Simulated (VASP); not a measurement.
Computed with PBEsol GGA, VASP's PBE PAW potentials (set 64) (plane waves; VASP).

VASP ran on this input.

INCAR:
```
! general
SYSTEM   =  CaBr2
PREC     =  Accurate
ENCUT    =  300   ! plane-wave cut-off (eV)
LREAL    =  .FALSE.   ! projection in real space or not
LASPH    =  .TRUE.

! electronic loop
EDIFF    =  1E-6
NELM     =  100   ! most electronic steps
ALGO     =  Normal
LMAXMIX  =  4   ! l cut-off of mixed one-centre charges

! smearing
ISMEAR   =  0   ! Gaussian
SIGMA    =  0.01

! functional
GGA      =  PS   ! PBEsol

! ions
ISIF     =  2

! output
LWAVE    =  .FALSE.
LCHARG   =  .FALSE.
```

KPOINTS:
```
Automatic mesh
0
Gamma
2 2 3
0 0 0
```

### POSCAR
```
CaBr2
6.905530
  0.9637160363   0.0000000000   0.0000000000
  0.0000000000   1.0000000000   0.0000000000
  0.0000000000   0.0000000000   0.6322136027
Ca Br
2 4
Cart
  0.0000000000   0.0000000000   0.0000000000
  0.4818580181   0.5000000000   0.3161068014
  0.2654555822   0.3274700000   0.0000000000
  0.6982604541   0.6725300000   0.0000000000
  0.7473136003   0.1725300000   0.3161068014
  0.2164024359   0.8274700000   0.3161068014
```

POTCAR, in this order: Ca_sv Br (PBE.64 set). Program: vasp_std.

Output of the run:

OUTCAR:
```
 ion  position               nearest neighbor table
   1  0.000  0.000  0.000-   5 2.90   6 2.90   5 2.90   6 2.90   3 2.91   4 2.91
   2  0.500  0.500  0.500-   3 2.90   4 2.90   3 2.90   4 2.90   5 2.91   6 2.91
   3  0.275  0.327  0.000-   2 2.90   2 2.90   1 2.91
   4  0.725  0.673  0.000-   2 2.90   2 2.90   1 2.91
   5  0.775  0.173  0.500-   1 2.90   1 2.90   2 2.91
   6  0.225  0.827  0.500-   1 2.90   1 2.90   2 2.91
  LATTYP: Found a simple orthorhombic cell.
 ALAT       =     4.3657700000
 B/A-ratio  =     1.5243519471
 C/A-ratio  =     1.5817438848
 Subroutine PRICEL returns:
 Original cell was already a primitive cell.
 Subroutine GETGRP returns: Found  8 space group operations
The static configuration has the point symmetry C_2h.
 The point group associated with its full space group is D_2h.
The dynamic configuration has the point symmetry C_2h.
 Subroutine INISYM returns: Found  8 space group operations
 Subroutine IBZKPT returns following result:
 Found      8 irreducible k-points:

 Following reciprocal coordinates:
            Coordinates               Weight
  0.000000  0.000000  0.000000      1.000000
  0.500000  0.000000  0.000000      1.000000
  0.000000  0.500000  0.000000      1.000000
  0.500000  0.500000  0.000000      1.000000
  0.000000  0.000000  0.333333      2.000000
  0.500000  0.000000  0.333333      2.000000
  0.000000  0.500000  0.333333      2.000000
  0.500000  0.500000  0.333333      2.000000
   k-points           NKPTS =      8   k-points in BZ     NKDIM =      8   number of bands    NBANDS=     28
   number of dos      NEDOS =    301   number of ions     NIONS =      6
   total plane-waves  NPLWV =  44800
   dimension x,y,z NGX =    40 NGY =   40 NGZ =   28
   dimension x,y,z NGXF=    80 NGYF=   80 NGZF=   56
   ions per type =               2   4
   PREC   = accura    normal or accurate (medium, high low for compatibility)
   ISTART =      0    job   : 0-new  1-cont  2-samecut
   ICHARG =      2    charge: 1-file 2-atom 10-const
   ISPIN  =      1    spin polarized calculation?
   LNONCOLLINEAR =      F non collinear calculations
   LSORBIT =      F    spin-orbit coupling
   INIWAV =      1    electr: 0-lowe 1-rand  2-diag
   ENCUT  =  300.0 eV  22.05 Ry    4.70 a.u.   9.40  9.75  6.17*2*pi/ulx,y,z
   NELM   =    100;   NELMIN=  2; NELMDL= -5     # of ELM steps
   EDIFF  = 0.1E-05   stopping-criterion for ELM
   LREAL  =      F    real-space projection
   NLSPLINE    = F    spline interpolate recip. space projectors
   LMAXMIX     =    4 max onsite mixed and CHGCAR
   VOSKOWN=      0    Vosko Wilk Nusair interpolation
   EDIFFG = 0.1E-04   stopping-criterion for IOM
   NSW    =      0    number of steps for IOM
   NBLOCK =      1;   KBLOCK =      1    inner block; outer block
   IBRION =     -1    ionic relax: 0-MD 1-quasi-New 2-CG
   NFREE  =      0    steps in history (QN), initial steepest desc. (CG)
   ISIF   =      2    stress and relaxation
   ISYM   =      2    0-nonsym 1-usesym 2-fastsym
   TEIN   =    0.0    initial temperature
   TEBEG  =    0.0;   TEEND  =   0.0 temperature during run
   SMASS  =  -3.00    Nose mass-parameter (am)
   PSTRESS=    0.0 pullay stress
   NELECT =      48.0000    total number of electrons
   EFERMI =   0.00;   METHOD = LEGACY
   ISMEAR =     0;   SIGMA  =   0.01  broadening in eV -4-tet -1-fermi 0-gaus
   IALGO  =     38    algorithm
   LDIAG  =      T    sub-space diagonalisation (order eigenvalues)
   IMIX   =      4    mixing-type and parameters
     AMIX     =   0.40;   BMIX     =  1.00
     AMIX_MAG =   1.60;   BMIX_MAG =  1.00
     AMIN     =   0.10
   GGA     = PS    functional components
   VOSKOWN =     0    Vosko Wilk Nusair interpolation
   LHFCALC =     F    Hartree Fock is set to
   LHFONE  =     F    Hartree Fock one center treatment
...
```

### OSZICAR
```
       N       E                     dE             d eps       ncg     rms          rms(c)
DAV:   1     0.322526595418E+03    0.32253E+03   -0.16537E+04   496   0.100E+03
DAV:   2     0.181325776925E+01   -0.32071E+03   -0.31317E+03   608   0.281E+02
DAV:   3    -0.229667241218E+02   -0.24780E+02   -0.24706E+02   648   0.737E+01
DAV:   4    -0.239612026060E+02   -0.99448E+00   -0.99336E+00   696   0.137E+01
DAV:   5    -0.239918109086E+02   -0.30608E-01   -0.30604E-01   652   0.168E+00    0.587E+00
DAV:   6    -0.237922645822E+02    0.19955E+00   -0.49258E-01   512   0.287E+00    0.355E+00
DAV:   7    -0.238056812570E+02   -0.13417E-01   -0.33344E-01   608   0.264E+00    0.823E-01
DAV:   8    -0.238117616367E+02   -0.60804E-02   -0.38192E-02   576   0.877E-01    0.132E-01
DAV:   9    -0.238129888872E+02   -0.12273E-02   -0.19743E-03   704   0.218E-01    0.800E-02
DAV:  10    -0.238136728623E+02   -0.68398E-03   -0.67055E-04   656   0.123E-01    0.156E-02
DAV:  11    -0.238137130142E+02   -0.40152E-04   -0.69546E-05   552   0.433E-02    0.108E-02
DAV:  12    -0.238137174657E+02   -0.44515E-05   -0.65959E-06   592   0.137E-02    0.443E-03
DAV:  13    -0.238137193069E+02   -0.18413E-05   -0.22212E-06   400   0.828E-03    0.132E-03
DAV:  14    -0.238137196177E+02   -0.31075E-06   -0.57070E-07   328   0.367E-03
   1 F= -.23813720E+02 E0= -.23813720E+02  d E =-.814275E-92
```

OUTCAR:
```
------------------------ aborting loop because EDIFF is reached ----------------------------------------
  FORCE on cell =-STRESS in cart. coord.  units (eV):
  Direction    XX          YY          ZZ          XY          YZ          ZX
  --------------------------------------------------------------------------------------
  Total       -1.0999040     -1.0452852     -1.2014728      0.0000000      0.0000000      0.0000000
  in kB       -8.7833741     -8.3472113     -9.5944607      0.0000000      0.0000000      0.0000000
  external PRESSURE =      -8.9083487 kB  Pullay stress =       0.0000000 kB
  volume of cell :      200.63
      direct lattice vectors                 reciprocal lattice vectors
     6.654970000  0.000000000  0.000000000     0.150263638  0.000000000  0.000000000
     0.000000000  6.905530000  0.000000000     0.000000000  0.144811477  0.000000000
     0.000000000  0.000000000  4.365770000     0.000000000  0.000000000  0.229054668
 POSITION                                       TOTAL-FORCE (eV/Angst)
 -----------------------------------------------------------------------------------
      0.00000      0.00000      0.00000         0.000000      0.000000      0.000000
      3.32748      3.45276      2.18289         0.000000      0.000000      0.000000
      1.83311      2.26135      0.00000         0.038360      0.032845      0.000000
      4.82186      4.64418      0.00000        -0.038360     -0.032845     -0.000000
      5.16060      1.19141      2.18289         0.038360     -0.032845      0.000000
      1.49437      5.71412      2.18289        -0.038360      0.032845     -0.000000
 -----------------------------------------------------------------------------------
    total drift:                               -0.000000      0.000000     -0.000000
  FREE ENERGIE OF THE ION-ELECTRON SYSTEM (eV)
  ---------------------------------------------------
  free  energy   TOTEN  =       -23.8137196177 eV

  energy  without entropy=      -23.8137196177  energy(sigma->0) =      -23.81371962
```
(Selected blocks of OUTCAR.)

At this cut-off the stress carries a Pulay error, which pulls relaxed volumes low.

The structure comes from a computed database's CaBr2 entry (Pnnm); how it stands against other phases isn't given here. The cell was not relaxed at this level. The k-mesh is coarse (spacing up to 0.48 per Å, 2π included), so the numbers may not be converged in it.
